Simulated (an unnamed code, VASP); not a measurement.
# SnTeSe in two plane-wave programs, part 2 of 2

Aim: how closely do two programs agree when they are given the same cell, functional and k mesh? The cell is taken from a series of runs on this material, whose earlier steps may have relaxed, scaled, displaced or heated it; both programs get it as it stands.

VASP 6.6.1 and the unnamed code.

So far: Set-up; VASP: zone-centre phonons, PBE.

## (3) the unnamed code: zone-centre phonons, PBE

Level of this step: the unnamed code beside VASP: Kohn-Sham DFT, plane waves, PBE (unnamed code).

The unnamed code runs on its default PAW (the set named soft_2) files.

The same cell, functional, mesh and smearing now go to the unnamed code, which takes its cutoff from its data sets.

input.yaml reads:

```yaml
crystal:
  lattice:
    - [3.9915335516, 0.0, 0.0]
    - [-1.9957667758, 3.4567694557, 0.0]
    - [0.0, 0.0, 30.0]
  atoms:
    - { symbol: Sn, position: [0.0, 0.0, 0.3353097512] }
    - { symbol: Se, position: [0.3333333333, 0.6666666667, 0.3873582613] }
    - { symbol: Te, position: [0.6666666667, 0.3333333333, 0.2739986541] }
  periodic: [true, true, false]
kpoints:
  mp_grid: { grid: [12, 12, 1] }
hamiltonian:
  xc: pbe
scf:
  occupations: { method: methfessel_paxton, width: 0.15 }
output:
  eigenvalues: true
phonons:
  method: dfpt
```

On the command line:

```bash
$ dft run input.yaml --threads 8 --pin off --max-ram 14336MiB --backend cpu --events-out ev --progress --plain --runs-dir out
```

Numbers of over 12 decimals in the logs are rounded to 6 here.

What it wrote:

```text
Engine: dft, aarch64-unknown-linux-gnu
Pseudopotentials: kind: paw
Pseudopotential: Sn, paw, valence charge 14, recommended cutoff 420 eV (normal), Sn.paw
Pseudopotential: Se, paw, valence charge 16, recommended cutoff 420 eV (normal), Se.paw
Pseudopotential: Te, paw, valence charge 16, recommended cutoff 420 eV (normal), Te.paw
Functional definition: PBE
  parameter kappa = 0.804
  parameter beta = 0.066725
  exchange = pbe_x(kappa = kappa, mu = beta*pi^2/3)
  correlation = pbe_c(beta = beta)
Crystal: 3 atoms, lattice volume = 413.934 Å³
Basis set: ecut = 420 eV, 8177 PW (Γ), exchange–correlation on 54×54×432 points (8 copies of the dense FFT grid, shifted against one another)
Bands: 28, of which v1, the nominal top of the filled ones, is band 23 counted from 1 (22 counted from 0)
Symmetry: 6 space group operations
k-points: 43 of 144 (irreducible under 2 space group operations, time reversal used)
Non-local potential: Sn, projectors of the file, l = 0: 2, l = 1: 2, l = 2: 2, l = 3: 2
Non-local potential: Se, projectors of the file, l = 0: 2, l = 1: 2, l = 2: 3, l = 3: 1
Non-local potential: Te, projectors of the file, l = 0: 2, l = 1: 2, l = 2: 2, l = 3: 2
PAW form: soft (Blöchl's): semilocal exchange-correlation on the pseudo side does not see the compensation charge
PAW one-centre angular grid: Sn, 590 points (default); XC on 64 Gauss nodes
PAW one-centre angular grid: Se, 590 points (default); XC on 64 Gauss nodes
PAW one-centre angular grid: Te, 590 points (default); XC on 64 Gauss nodes
Initial density: superposition of atomic densities (neutral atoms: chi_scale 0, normalization atom), corrected by the library's trained network
Initial wavefunctions: pseudopotential atomic-orbital guess
Functional: x = pbe(κ = 0.804, μ = 0.219515), c = pbe(β = 0.066725)
SCF iter   1: F=—  HF=-18473.784970 eV  |F-HF|=—  |Δ(HF+E_count)|=         —  Δρ=1.90e-3  dr2=1.69e-1  ethr=1.77e-3  ⟨swp⟩=14.7  Hψ=8321  notcnv=0
preconditioner: auto → LDOS  [metal: Δε(μ)=0.030 eV  Ē_g=8.811 eV  σ=0.150 eV  W_gap=0.17  n_scr=48 (ndim 8)  ℏωp=7.3 eV  f_vac=0.757  D(μ)=1.21/eV (n_scr^D=6)  β→1.0]
SCF iter   2: F=—  HF=-18473.778493 eV  |F-HF|=—  |Δ(HF+E_count)|=   6.48e-3  S|Δr|=    0.00e0  Δρ=1.09e-3  dr2=4.02e-2  ethr=3.68e-4  ⟨swp⟩=2.1  Hψ=1846  notcnv=0  defer=25
SCF iter   3: F=—  HF=-18473.773408 eV  |F-HF|=—  |Δ(HF+E_count)|=   5.09e-3  S|Δr|=    0.00e0  Δρ=3.18e-4  dr2=1.12e-3  ethr=8.75e-5  ⟨swp⟩=2.8  Hψ=1863  notcnv=0  defer=25
SCF iter   4: F=—  HF=-18473.773303 eV  |F-HF|=—  |Δ(HF+E_count)|=   1.04e-4  S|Δr|=    0.00e0  Δρ=5.70e-5  dr2=2.51e-5  ethr=2.44e-6  ⟨swp⟩=2.8  Hψ=1901  notcnv=0  defer=25
SCF iter   5: F=—  HF=-18473.773309 eV  |F-HF|=—  |Δ(HF+E_count)|=   6.28e-6  S|Δr|=    0.00e0  Δρ=1.64e-5  dr2=1.22e-6  ethr=5.46e-8  ⟨swp⟩=3.3  Hψ=2369  notcnv=0  defer=25
SCF iter   6: F=—  HF=-18473.773354 eV  |F-HF|=—  |Δ(HF+E_count)|=   4.45e-5  S|Δr|=    0.00e0  Δρ=5.10e-6  dr2=1.16e-7  ethr=2.66e-9  ⟨swp⟩=3.0  Hψ=2256  notcnv=0  defer=23
SCF iter   7: F=—  HF=-18473.773354 eV  |F-HF|=—  |Δ(HF+E_count)|=   1.72e-7  S|Δr|=    0.00e0  Δρ=1.59e-6  dr2=1.23e-8  ethr=2.51e-10  ⟨swp⟩=3.4  Hψ=2492  notcnv=0  defer=23
SCF iter   8: F=—  HF=-18473.773354 eV  |F-HF|=—  |Δ(HF+E_count)|=   5.75e-9  S|Δr|=    0.00e0  Δρ=3.22e-7  dr2=7.92e-10  ethr=2.68e-11  ⟨swp⟩=3.2  Hψ=2340  notcnv=0  defer=23
SCF iter   9: F=—  HF=-18473.773354 eV  |F-HF|=—  |Δ(HF+E_count)|=   3.94e-9  S|Δr|=    0.00e0  Δρ=1.31e-7  dr2=1.82e-10  ethr=1.72e-12  ⟨swp⟩=3.0  Hψ=2157  notcnv=0  defer=23
SCF iter  10: F=-18473.773354 eV  HF=-18473.773354 eV  |F-HF|=1.38e-10  |Δ(HF+E_count)|=  6.29e-10  S|Δr|=    0.00e0  Δρ=3.25e-8  dr2=4.96e-12  ethr=1.00e-12  ⟨swp⟩=16.2  Hψ=8735  notcnv=0
SCF 1 converged in 10 iterations: F = -18473.773354 eV  dr2 = 4.96e-12
  greatest PAW one-centre occupation: 1.000 electrons in one spin orbital (limit 2), on the Se atom at site 1 (counted from 0), in its partial waves of l = 2
DFPT response loops at Γ: preconditioner auto → none (partly filled bands, converged f_vac=0.758); β = 0.50; Broyden in place of MSR1
SCF converged after 10 iterations
Stability not checked: this state was not tested for a lower state beside it, because cold or Methfessel-Paxton smearing, or corrected tetrahedra, fill the levels in a way that the test cannot read (fill_not_monotonic; see scf.lower_state_search)
Free energy (F): -18473.773354 eV
Harris-Foulkes:  -18473.773354 eV  (|F-HF|=1.38e-10)
Internal energy: -18473.772406 eV  (E = F + TS)
E sigma→0 (E₀):  -18473.773117 eV
Entropy (-TS):   -0.000948 eV (-0.316 meV/atom)
Fermi energy:    -5.225921 eV
--- Per-component energies (eV) ---
  E_band       = -1374.601331
  E_kinetic    = 484.438610
  E_local      = -84765.800149  (includes V_loc(G=0)·N_el)
  E_nonlocal   = -937.055011
  E_hartree    = 42330.952144
  E_xc         = -608.861437
  E_vxc        = -295.699774  (∫ρ·V_xc dr)
  E_paw        = -10713.809367  (= ΣΔE_a)
  E_vpaw       = -522.388665  (= ΣTr[D̂ρ^β])
  E_aug_tail   = -0.000781  (compensation charges beyond the density's cutoff)
  E_ewald      = 35736.363586
  E_smearing   = -0.000948  (= −TS)
  E_closure    = 0.000000  (closes the sum)
  Σ components = -18473.773354   (vs F -18473.773354, Δ=0.00e0)
--- Band table (eV; the first three rows and the last of 43) ---
  k-point 0: bands = [... 19 lower, -6.4021, -6.4021, -5.1550, -5.1550, -4.5743, -2.5142, -1.6548, -1.6548, ... 1 higher]
  k-point 1: bands = [... 19 lower, -6.8345, -6.5349, -5.6942, -5.1977, -4.1802, -2.2046, -1.6753 (-1.6753°), -1.5049, ... 1 higher]
  k-point 2: bands = [... 19 lower, -6.8495, -6.8482, -6.5036, -5.3231, -3.9210, -2.2368, -1.1597 (-1.1597°), -1.0150, ... 1 higher]
  k-point 42: bands = [... 19 lower, -8.8070, -8.0080, -6.8871, -6.1711, -4.2795, -1.5603, -0.7213, -0.2321, ... 1 higher]
  ° read free of the cell's end (the report's vacuum.weakly_bound_levels)
--- Phonons (Γ-DFPT): 6 representative perturbations + reference, on 43 of 144 k-points (Σ response iterations 23) ---
  k mesh reduced under 2 symmetry operations, with k and −k counted as one. Each operation leaves every solved perturbation unchanged. A smaller set is not used because it would not reduce the number of displacements times k-points to solve
  ASR residual: 7.058e-5 → 0.000e0 eV/Å²; symmetrization residual: 3.668e-5 eV/Å²
  ASR residual per site (eV/Å²): 7.06e-5 3.92e-5 6.82e-5
  Γ frequencies (cm⁻¹): 0.00 0.00 0.00 76.91 76.91 114.83 114.83 129.60 207.01
  non-analytic LO–TO correction: not included (Born effective charges unavailable; polar crystals: no LO–TO splitting at Γ)
```

Run time: 50 s. Hardware: 8 threads of Arm Neoverse V2, shared host.

Reading the cycles: dr2 is the Hartree energy of the density residual (eV), the measure of convergence; HF is the Harris–Foulkes estimate of the energy, which meets the free energy F at convergence.

## (4) Comparison

Known differences besides the potentials themselves: the unnamed code cuts the interaction across the vacuum, VASP repeats the sheet without a dipole correction; the data sets hold 46 valence electrons in the unnamed code (on its default PAW (the set named soft_2) files) and 26 in VASP; the cutoff is 420 eV in the unnamed code and 500 eV in VASP. Total energies have different zeros and are not compared.

Compared:

| quantity | unnamed code | VASP | difference |
| --- | --- | --- | --- |
| optical mode 1 to 2 (cm⁻¹) | 76.9 | 77.2 | -0.31 % |
| optical mode 3 to 4 (cm⁻¹) | 114.8 | 114.8 | +0.06 % |
| optical mode 5 (cm⁻¹) | 129.6 | 130.2 | -0.44 % |
| optical mode 6 (cm⁻¹) | 207.0 | 207.6 | -0.27 % |

Modes are paired by rising frequency, not by their patterns, so a pair may set unlike modes beside each other; they are those without the splitting of longitudinal modes. Where the cell holds vacuum, a pressure given here is an average over it and none of the material.

## (5) Results

| Property | Result |
| --- | --- |
| r.m.s. difference of the optical zone-centre modes, each program's sorted by frequency (zone-centre phonons, PBE) | 0.36 cm⁻¹ |

The r.m.s. difference of the optical zone-centre modes, each program's sorted by frequency is 0.36 cm⁻¹ (zone-centre phonons, PBE). The data sets hold unlike numbers of valence electrons (46 in the unnamed code and 26 in VASP), so part of the differences may come from the potentials. How closely two codes agree says nothing of how well the functional describes the real material.

[Lines on the potential files, build, host, timing and source positions are cut from VASP's logs without a mark.]

[Logs are printed without paths, hosts, clocks, repeated set-up lines and the standing remarks that a program may print on its own settings, such as how far it seeks lower states.]

[Hosts, paths, dates, database ids (printed as entryN), source tags and the programs' standing remarks are cut or masked in the printed files.]

[VASP runs that did not converge can be left out without a line of their own.]
